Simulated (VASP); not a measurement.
Consider the following.

```
CELL_PARAMETERS angstrom
      8.06542     0.00000     0.00000
     -4.03271     6.98486     0.00000
      0.00000     0.00000     3.08907
ATOMIC_POSITIONS crystal
  Ge 0.82915 0.23548 0.75000
  Ge 0.17085 0.76452 0.25000
  Ge 0.59367 0.82915 0.25000
  Ge 0.40633 0.17085 0.75000
  Ge 0.76452 0.59367 0.75000
  Ge 0.23548 0.40633 0.25000
  N  0.66667 0.33333 0.75000
  N  0.33333 0.66667 0.25000
  N  0.66963 0.97272 0.75000
  N  0.33037 0.02728 0.25000
  N  0.69691 0.66963 0.25000
  N  0.30309 0.33037 0.75000
  N  0.02728 0.69691 0.75000
  N  0.97272 0.30309 0.25000
```

The numbers are results of PBEsol GGA, VASP's PBE PAW potentials (set 64) (plane waves; VASP), not measurements. Numerical set-up: LREAL = Auto, 400 eV cut-off, 3×3×7 Γ-centred mesh, Gaussian smearing of 0.050 eV, potentials Ge_d N.

At this cut-off the stress carries a Pulay error, which pulls relaxed volumes low.

### Question
Give the stress tensor in GPa (positive for a compressed cell).

### Answer

```
-4.66   0.00   0.00
 0.00  -4.66   0.00
 0.00   0.00  -4.81
```
The pressure is its mean diagonal, -4.71 GPa.

The structure comes from a computed database's Ge3N4 entry; how it stands against other phases isn't given here. The cell was not relaxed at this level.
